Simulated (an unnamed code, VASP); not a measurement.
# Cross-check of InS (In2S2 5 layers, AB) between VASP and the unnamed code, part 2 of 2

Aim: how closely do two programs agree when they are given the same cell, functional and k mesh? Of the first pair: The structure shown is the start of the unnamed-code relaxation below; VASP solves that cell, so the two are compared at the walk's first step.

VASP 6.6.1 and the unnamed code.

So far: The starting structure; the unnamed code: relaxation, PBE with D3(BJ).

### 3. VASP: single point, PBE with D3(BJ), start cell, pair 1

Level of this step: PBE with D3(BJ); plane waves and PAW (S, In_d) (VASP).

The same cell, functional, mesh and smearing now go to VASP, with its own data sets.

Lines of VASP's logs that name or quote its potential files are left out.

INCAR

```
SYSTEM = InS
PREC = Accurate
ENCUT = 400
EDIFF = 1E-06
NELM = 120
ISMEAR = -1
SIGMA = 0.05
LREAL = .FALSE.
ALGO = Normal
GGA = PE
IVDW = 12
NBANDS = 117
LORBIT = 11
LWAVE = .FALSE.
LCHARG = .FALSE.
ISIF = 2
LDIPOL = .TRUE.
IDIPOL = 3
DIPOL = 0.5 0.5 0.5
LVHAR = .TRUE.
LASPH = .TRUE.
GGA_COMPAT = .FALSE.
EFERMI = MIDGAP
NELMDL = -8
KPAR = 4
```

POSCAR

```
InS
1.0
    3.9000000000      0.0000000000      0.0000000000
   -1.9500000000      3.3774990000      0.0000000000
    0.0000000000      0.0000000000    105.1627800000
S In
10 10
Direct
    0.3333333333      0.6666666667      0.3237837570
    0.3333333333      0.6666666667      0.3714484916
    0.6666666666      0.3333333334      0.3999756948
    0.6666666666      0.3333333334      0.4476404294
    0.3333333333      0.6666666667      0.4761676327
    0.3333333333      0.6666666667      0.5238323673
    0.6666666666      0.3333333334      0.5523595706
    0.6666666666      0.3333333334      0.6000243052
    0.3333333333      0.6666666667      0.6285515084
    0.3333333333      0.6666666667      0.6762162430
    1.0000000000      0.0000000000      0.3341132481
    1.0000000000      0.0000000000      0.3611190005
    0.3333333333      0.6666666667      0.4103051859
    0.3333333333      0.6666666667      0.4373109383
    1.0000000000      0.0000000000      0.4864971238
    1.0000000000      0.0000000000      0.5135028762
    0.3333333333      0.6666666667      0.5626890617
    0.3333333333      0.6666666667      0.5896948141
    1.0000000000      0.0000000000      0.6388809995
    1.0000000000      0.0000000000      0.6658867519
```

KPOINTS

```
Automatic mesh
0
Gamma
12 12 1
0 0 0
```

The projector-augmented-wave data sets are S and In_d (PBE family, release 64).

Run with:

```sh
> mpirun -np 4 vasp_std
```

Numbers of over 12 decimals in the logs are rounded to 6 here.

What it wrote:

```text
[banner, memory and clock lines left out]
running    4 mpi-ranks, on    1 nodes
 distrk:  each k-point on    1 cores,    4 groups
 distr:  one band on    1 cores,    1 groups

 POSCAR found type information on POSCAR S In
 POSCAR found :  2 types and      20 ions
|                                                                             |
|               ----> ADVICE to this user running VASP <----                  |
|                                                                             |
|     You have a (more or less) 'large supercell' and for larger cells it     |
|     might be more efficient to use real-space projection operators.         |
|     Therefore, try LREAL= Auto in the INCAR file.                           |
|     Mind: For very accurate calculation, you might also keep the            |
|     reciprocal projection scheme (i.e. LREAL=.FALSE.).                      |
|                                                                             |

 LDA part: xc-table for (Slater+PW92), standard interpolation
|                                                                             |
|           W    W    AA    RRRRR   N    N  II  N    N   GGGG   !!!           |
|           W    W   A  A   R    R  NN   N  II  NN   N  G    G  !!!           |
|           W    W  A    A  R    R  N N  N  II  N N  N  G       !!!           |
|           W WW W  AAAAAA  RRRRR   N  N N  II  N  N N  G  GGG   !            |
|           WW  WW  A    A  R   R   N   NN  II  N   NN  G    G                |
|           W    W  A    A  R    R  N    N  II  N    N   GGGG   !!!           |
|                                                                             |
|     One of the lattice vectors is very long (>50 A), but AMIN is rather     |
|     large. This can spoil convergence since charge sloshing might occur     |
|     along the long lattice vector. If problems with convergence are         |
|     observed, try to decrease AMIN to a smaller value (e.g. 0.01).          |
|     Note: This warning only applies if the self-consistency cycle is        |
|     used.                                                                   |
|                                                                             |

 POSCAR, INCAR and KPOINTS ok, starting setup
 FFT: planning ... GRIDC
 FFT: planning ... GRID_SOFT
 FFT: planning ... GRID
 WAVECAR not read
 entering main loop
       N       E                     dE             d eps       ncg     rms          rms(c)
DAV:   1     0.166811792504E+04    0.16681E+04   -0.70887E+04  5414   0.117E+03
DAV:   2     0.155459383331E+03   -0.15127E+04   -0.14731E+04  5118   0.333E+02
DAV:   3    -0.702136682120E+02   -0.22567E+03   -0.22286E+03  5676   0.169E+02
DAV:   4    -0.804688723855E+02   -0.10255E+02   -0.10198E+02  5271   0.380E+01
DAV:   5    -0.809148530791E+02   -0.44598E+00   -0.44571E+00  6140   0.778E+00
DAV:   6    -0.809330513687E+02   -0.18198E-01   -0.18197E-01  6770   0.141E+00
DAV:   7    -0.809335105439E+02   -0.45918E-03   -0.45916E-03  6948   0.220E-01
DAV:   8    -0.809335279541E+02   -0.17410E-04   -0.17409E-04  6701   0.440E-02    0.217E+01
DAV:   9    -0.769126143393E+02    0.40209E+01   -0.75534E+00  6032   0.222E+01    0.150E+01
DAV:  10    -0.770381791087E+02   -0.12556E+00   -0.56766E+00  6642   0.850E+00    0.349E+00
DAV:  11    -0.768895883456E+02    0.14859E+00   -0.85960E-01  6220   0.591E+00    0.373E+00
DAV:  12    -0.768990247203E+02   -0.94364E-02   -0.99931E-02  5156   0.915E-01    0.243E+00
DAV:  13    -0.769034842520E+02   -0.44595E-02   -0.15797E-02  5821   0.916E-01    0.146E+00
DAV:  14    -0.769025319415E+02    0.95231E-03   -0.83442E-03  6354   0.464E-01    0.475E-01
[...]
DAV:  22    -0.769022764795E+02   -0.11374E-04   -0.57453E-07  2933   0.399E-03    0.204E-02
DAV:  23    -0.769022976805E+02   -0.21201E-04   -0.11060E-06  3261   0.471E-03    0.980E-03
DAV:  24    -0.769023171155E+02   -0.19435E-04   -0.10755E-06  3159   0.417E-03    0.282E-03
DAV:  25    -0.769023316694E+02   -0.14554E-04   -0.80177E-07  3042   0.364E-03    0.575E-03
DAV:  26    -0.769023420730E+02   -0.10404E-04   -0.49379E-07  2997   0.345E-03    0.602E-03
DAV:  27    -0.769023477985E+02   -0.57255E-05   -0.23836E-07  3015   0.266E-03    0.458E-03
DAV:  28    -0.769023501777E+02   -0.23792E-05   -0.97676E-08  2884   0.147E-03    0.271E-03
DAV:  29    -0.769023502448E+02   -0.67168E-07   -0.26957E-08  2679   0.755E-04
   1 F= -.82202961E+02 E0= -.82202953E+02  d E =-.172783E-04
```

Hardware: 4 MPI ranks of AMD EPYC 7R43 (Zen 3), shared host.

OUTCAR, selected parts (step 3):

```text
ion  position               nearest neighbor table
   1  0.333  0.667  0.324-  11 2.50  11 2.50  11 2.50
   2  0.333  0.667  0.371-  12 2.50  12 2.50  12 2.50
   3  0.667  0.333  0.400-  13 2.50  13 2.50  13 2.50
   4  0.667  0.333  0.448-  14 2.50  14 2.50  14 2.50
   5  0.333  0.667  0.476-  15 2.50  15 2.50  15 2.50
   6  0.333  0.667  0.524-  16 2.50  16 2.50  16 2.50
   7  0.667  0.333  0.552-  17 2.50  17 2.50  17 2.50
   8  0.667  0.333  0.600-  18 2.50  18 2.50  18 2.50
   9  0.333  0.667  0.629-  19 2.50  19 2.50  19 2.50
  10  0.333  0.667  0.676-  20 2.50  20 2.50  20 2.50
  11  0.000  0.000  0.334-   1 2.50   1 2.50   1 2.50  12 2.84
  12  0.000  0.000  0.361-   2 2.50   2 2.50   2 2.50  11 2.84
  13  0.333  0.667  0.410-   3 2.50   3 2.50   3 2.50  14 2.84
  14  0.333  0.667  0.437-   4 2.50   4 2.50   4 2.50  13 2.84
  15  0.000  0.000  0.486-   5 2.50   5 2.50   5 2.50  16 2.84
  16  0.000  0.000  0.514-   6 2.50   6 2.50   6 2.50  15 2.84
  17  0.333  0.667  0.563-   7 2.50   7 2.50   7 2.50  18 2.84
  18  0.333  0.667  0.590-   8 2.50   8 2.50   8 2.50  17 2.84
  19  0.000  0.000  0.639-   9 2.50   9 2.50   9 2.50  20 2.84
  20  0.000  0.000  0.666-  10 2.50  10 2.50  10 2.50  19 2.84

  LATTYP: Found a hexagonal cell.
 ALAT       =     3.9000000000
 C/A-ratio  =    26.9648153846

 Subroutine GETGRP returns: Found 12 space group operations
 (whereof 12 operations were pure point group operations)

The static configuration has the point symmetry D_3h.

 Found     19 irreducible k-points:

   k-points           NKPTS =     19   k-points in BZ     NKDIM =     19   number of bands    NBANDS=    117

   dimension x,y,z NGX =    28 NGY =   28 NGZ =  686
   dimension x,y,z NGXF=    56 NGYF=   56 NGZF= 1372

   ENCUT  =  400.0 eV  29.40 Ry    5.42 a.u.   6.36  6.36171.49*2*pi/ulx,y,z

   NELECT =     190.0000    total number of electrons

 k-points in reciprocal lattice and weights: Automatic mesh
   0.00000000  0.00000000  0.00000000       0.007
   0.08333333  0.00000000  0.00000000       0.042
   0.16666667  0.00000000  0.00000000       0.042
   0.25000000  0.00000000  0.00000000       0.042
   0.33333333  0.00000000  0.00000000       0.042
   0.41666667 -0.00000000  0.00000000       0.042
   0.50000000  0.00000000  0.00000000       0.021
   0.08333333  0.08333333  0.00000000       0.042
   0.16666667  0.08333333  0.00000000       0.083
[...]
0.33333333  0.25000000  0.00000000       0.083
   0.33333333  0.33333333  0.00000000       0.014

 dipolmoment           0.000000      0.000000     -0.000000 electrons x Angstroem

 average (electrostatic) potential at core
       1 -93.0299       2 -93.0583       3 -93.0252       4 -93.0264       5 -93.0650
       6 -93.0650       7 -93.0264       8 -93.0252       9 -93.0583      10 -93.0299
      11-102.7492      12-102.7567      13-102.7319      14-102.7327      15-102.7658
      16-102.7658      17-102.7327      18-102.7319      19-102.7567      20-102.7492

 E-fermi :  -1.2617

 k-point     1 :       0.0000    0.0000    0.0000
  band No.  band energies     occupation
    ...
     91      -2.8370      2.00000
     92      -2.6143      2.00000
     93      -2.3466      2.00000
     94      -1.9910      2.00000
     95      -1.6997      1.99969
     96      -0.9317      0.00272
     97      -0.7233      0.00004
     98      -0.5023      0.00000
     99      -0.2527      0.00000
    100      -0.1329      0.00000
    ...

 k-point     2 :       0.0833    0.0000    0.0000
  band No.  band energies     occupation
    ...
     91      -2.6290      2.00000
     92      -2.4443      2.00000
     93      -2.2133      2.00000
     94      -1.9198      2.00000
     95      -1.7023      1.99970
     96      -0.5289      0.00000
     97      -0.3896      0.00000
     98      -0.2272      0.00000
     99      -0.0138      0.00000
    100       0.0933      0.00000
    ...

 k-point     3 :       0.1667    0.0000    0.0000
  band No.  band energies     occupation
    ...
     91      -2.4558      2.00000
     92      -2.3131      2.00000
     93      -2.1421      2.00000
     94      -1.9458      2.00000
     95      -1.8238      1.99997
     96       0.1456      0.00000
     97       0.2123      0.00000
     98       0.2847      0.00000
     99       0.4152      0.00000
    100       0.4865      0.00000
    ...

 Edisp (eV)   -5.30061

  Total       5.38400     5.38400     2.99232     0.00000    -0.00000     0.00000
  in kB       6.22722     6.22722     3.46096     0.00000    -0.00000     0.00000
  external pressure =        5.31 kB  Pullay stress =        0.00 kB

  energy-cutoff  :      400.00
  volume of cell :     1385.23
      direct lattice vectors                 reciprocal lattice vectors
     3.900000000  0.000000000  0.000000000     0.256410256  0.148038534  0.000000000
    -1.950000000  3.377499000  0.000000000     0.000000000  0.296077068  0.000000000
     0.000000000  0.000000000105.162780000     0.000000000  0.000000000  0.009509068

 POSITION                                       TOTAL-FORCE (eV/Angst)
 -----------------------------------------------------------------------------------
     -0.00000      2.25167     34.05000        -0.000000     -0.000000     -0.627051
     -0.00000      2.25167     39.06256        -0.000000      0.000000      0.608891
      1.95000      1.12583     42.06256        -0.000000     -0.000000     -0.597979
      1.95000      1.12583     47.07511        -0.000000      0.000000      0.600215
     -0.00000      2.25167     50.07511        -0.000000      0.000000     -0.602147
     -0.00000      2.25167     55.08767         0.000000      0.000000      0.602147
      1.95000      1.12583     58.08767        -0.000000      0.000000     -0.600215
      1.95000      1.12583     63.10022        -0.000000     -0.000000      0.597979
     -0.00000      2.25167     66.10022         0.000000     -0.000000     -0.608891
     -0.00000      2.25167     71.11278        -0.000000     -0.000000      0.627051
      0.00000      0.00000     35.13628         0.000000     -0.000000      0.797572
      0.00000      0.00000     37.97628         0.000000     -0.000000     -0.736925
     -0.00000      2.25167     43.14883         0.000000      0.000000      0.736037
     -0.00000      2.25167     45.98883         0.000000     -0.000000     -0.736083
      0.00000      0.00000     51.16139        -0.000000     -0.000000      0.738855
      0.00000      0.00000     54.00139        -0.000000      0.000000     -0.738855
     -0.00000      2.25167     59.17395         0.000000     -0.000000      0.736083
     -0.00000      2.25167     62.01395         0.000000      0.000000     -0.736037
      0.00000      0.00000     67.18650         0.000000     -0.000000      0.736925
      0.00000      0.00000     70.02650         0.000000      0.000000     -0.797572
 -----------------------------------------------------------------------------------
    total drift:                                0.000003     -0.000005     -0.000000

  FREE ENERGIE OF THE ION-ELECTRON SYSTEM (eV)
  ---------------------------------------------------
  free  energy   TOTEN  =       -82.2029613807 eV

  energy  without entropy=      -82.2029441024  energy(sigma->0) =      -82.20295274

 vacuum level on the upper side and lower side of the slab         3.885         3.885

 total charge
# of ion       s       p       d       tot
------------------------------------------
    1        1.346   2.376   0.000   3.722
    2        1.348   2.374   0.000   3.722
    3        1.348   2.374   0.000   3.723
    4        1.348   2.374   0.000   3.723
    5        1.348   2.374   0.000   3.722
    6        1.348   2.374   0.000   3.722
    7        1.348   2.374   0.000   3.723
    8        1.348   2.374   0.000   3.723
    9        1.348   2.374   0.000   3.722
   10        1.346   2.376   0.000   3.722
   11        0.839   0.690   9.903  11.432
   12        0.840   0.691   9.902  11.434
   13        0.840   0.690   9.902  11.432
   14        0.840   0.690   9.902  11.432
   15        0.840   0.691   9.902  11.433
   16        0.840   0.691   9.902  11.433
   17        0.840   0.690   9.902  11.432
   18        0.840   0.690   9.902  11.432
   19        0.840   0.691   9.902  11.434
   20        0.839   0.690   9.903  11.432
--------------------------------------------------
tot         21.875  30.650  99.023 151.548

[... 3 further parts left out ...]
```

### 4. Differences

Known differences besides the potentials themselves: the unnamed code cuts the interaction across the vacuum, VASP repeats the sheet with a dipole correction (LDIPOL); the cutoff is 420 eV in the unnamed code and 400 eV in VASP. Total energies have different zeros and are not compared.

Forces on 7 of the 20 atoms, those with the largest forces and the largest differences (eV/Å; atoms numbered as in POSCAR):

```tsv
atom	unnamed code x, y, z	VASP x, y, z
In11	0.000, 0.000, 0.788	0.000, 0.000, 0.798
In12	0.000, 0.000, -0.727	0.000, 0.000, -0.737
In14	0.000, 0.000, -0.727	0.000, 0.000, -0.736
In15	0.000, 0.000, 0.729	0.000, 0.000, 0.739
In16	0.000, 0.000, -0.729	0.000, 0.000, -0.739
In19	0.000, 0.000, 0.727	0.000, 0.000, 0.737
In20	0.000, 0.000, -0.788	0.000, 0.000, -0.798
```

The forces differ by 5.2 meV/Å r.m.s., which is 1.3 % of the r.m.s. force of 0.394 eV/Å (both taken over all components). Where the cell holds vacuum, a pressure given here is an average over it and none of the material.

### 5. The unnamed code: relaxation, PBE with D3(BJ)

This run makes the geometry at which the two programs are then compared.

The structure compared here is the end of the unnamed-code relaxation.

This is the run of step 2 again, met here at its other cell.

### 6. VASP: single point, PBE with D3(BJ), relaxed cell, pair 2

The same cell, functional, mesh and smearing now go to VASP, with its own data sets.

INCAR is that of step 3.

POSCAR

```
InS
1.0
    3.8807206096      0.0000000000      0.0000000000
   -1.9403603048      3.3608026329      0.0000000000
    0.0000000000      0.0000000000    105.1627804878
S In
10 10
Direct
    0.3333333333      0.6666666667      0.3224603969
    0.3333333333      0.6666666667      0.3716282677
    0.6666666666      0.3333333334      0.3990218392
    0.6666666666      0.3333333334      0.4481018166
    0.3333333333      0.6666666667      0.4754652415
    0.3333333333      0.6666666667      0.5245347585
    0.6666666666      0.3333333334      0.5518981834
    0.6666666666      0.3333333334      0.6009781608
    0.3333333333      0.6666666667      0.6283717323
    0.3333333333      0.6666666667      0.6775396031
    1.0000000000      0.0000000000      0.3337771633
    1.0000000000      0.0000000000      0.3603815357
    0.3333333333      0.6666666667      0.4102657827
    0.3333333333      0.6666666667      0.4368573116
    1.0000000000      0.0000000000      0.4867043282
    1.0000000000      0.0000000000      0.5132956718
    0.3333333333      0.6666666667      0.5631426884
    0.3333333333      0.6666666667      0.5897342173
    1.0000000000      0.0000000000      0.6396184643
    1.0000000000      0.0000000000      0.6662228367
```

KPOINTS is that of step 3.

Run with:

```sh
> mpirun -np 4 vasp_std
```

What it wrote:

```text
[banner, memory and clock lines left out]
running    4 mpi-ranks, on    1 nodes
[...]
[... a notice as in an earlier step ...]

 LDA part: xc-table for (Slater+PW92), standard interpolation
 [... a notice as in an earlier step ...]

 POSCAR, INCAR and KPOINTS ok, starting setup
[...]
entering main loop
       N       E                     dE             d eps       ncg     rms          rms(c)
DAV:   1     0.165722728284E+04    0.16572E+04   -0.70908E+04  5374   0.117E+03
DAV:   2     0.154747219003E+03   -0.15025E+04   -0.14632E+04  5083   0.332E+02
DAV:   3    -0.706649407580E+02   -0.22541E+03   -0.22242E+03  5684   0.168E+02
DAV:   4    -0.807193323828E+02   -0.10054E+02   -0.99967E+01  5298   0.375E+01
[...]
DAV:  27    -0.771516565950E+02   -0.15453E-05   -0.31376E-08  2764   0.113E-03    0.187E-03
DAV:  28    -0.771516612833E+02   -0.46882E-05   -0.13233E-07  2933   0.764E-04    0.119E-03
DAV:  29    -0.771516621639E+02   -0.88059E-06   -0.11923E-08  2780   0.866E-04
   1 F= -.82491906E+02 E0= -.82491905E+02  d E =-.277238E-05
```

From OUTCAR (step 6):

```text
 Edisp (eV)   -5.34024

  Total      -0.36557    -0.36557    -0.18633     0.00000     0.00000    -0.00000
  in kB      -0.42703    -0.42703    -0.21766     0.00000     0.00000    -0.00000
  external pressure =       -0.36 kB  Pullay stress =        0.00 kB

 POSITION                                       TOTAL-FORCE (eV/Angst)
 -----------------------------------------------------------------------------------
     -0.00000      2.24054     33.91083        -0.000000      0.000000     -0.003527
     -0.00000      2.24054     39.08146        -0.000000     -0.000000      0.003925
      1.94036      1.12027     41.96225         0.000000      0.000000     -0.003808
      1.94036      1.12027     47.12363         0.000000      0.000000      0.004139
     -0.00000      2.24054     50.00125         0.000000      0.000000     -0.003732
     -0.00000      2.24054     55.16153         0.000000     -0.000000      0.003732
      1.94036      1.12027     58.03915         0.000000      0.000000     -0.004139
      1.94036      1.12027     63.20053         0.000000      0.000000      0.003808
     -0.00000      2.24054     66.08132        -0.000000      0.000000     -0.003925
     -0.00000      2.24054     71.25195        -0.000000     -0.000000      0.003527
      0.00000      0.00000     35.10093         0.000000     -0.000000      0.003520
      0.00000      0.00000     37.89872         0.000000      0.000000     -0.004345
     -0.00000      2.24054     43.14469         0.000000     -0.000000      0.005370
     -0.00000      2.24054     45.94113        -0.000000      0.000000     -0.005301
[...]
-----------------------------------------------------------------------------------
    total drift:                                0.000001     -0.000001     -0.000000

  FREE ENERGIE OF THE ION-ELECTRON SYSTEM (eV)
  ---------------------------------------------------
  free  energy   TOTEN  =       -82.4919059273 eV

  energy  without entropy=      -82.4919031549  energy(sigma->0) =      -82.49190454

[... 1 part as in an earlier step ...]

[... 2 further parts left out ...]
[key lines of the parts left out:]
E-fermi :  -1.3263
```

### 7. Differences

The two programs side by side:

```tsv
quantity	unnamed code	VASP	difference
gap on the k mesh (eV)	0.954	0.968	-0.014
```

The largest component of a force difference here is 6 meV/Å. A gap on the mesh is an upper bound, since the band edges may lie between its points. Where the cell holds vacuum, a pressure given here is an average over it and none of the material.

### 8. Outcome

- r.m.s. force difference (single point, PBE with D3(BJ), start cell, pair 1): 1.3 % of the r.m.s. force
- difference in gap on the k mesh (single point, PBE with D3(BJ), relaxed cell, pair 2): -0.014 eV

The r.m.s. force difference is 1.3 % of the r.m.s. force (single point, PBE with D3(BJ), start cell, pair 1), within the 3 % picked in this series as the mark of a large difference. Such differences can come from data sets, numerical settings and the points named under the comparisons, not from the functional's error against experiment.

[Lines on the potential files, build, host, timing and source positions are cut from VASP's logs without a mark.]

[Logs are printed without paths, hosts, clocks, repeated set-up lines and the standing remarks that a program may print on its own settings, such as how far it seeks lower states.]

[Hosts, paths, dates, database ids (printed as entryN), source tags and the programs' standing remarks are cut or masked in the printed files.]

[VASP runs that did not converge can be left out without a line of their own.]
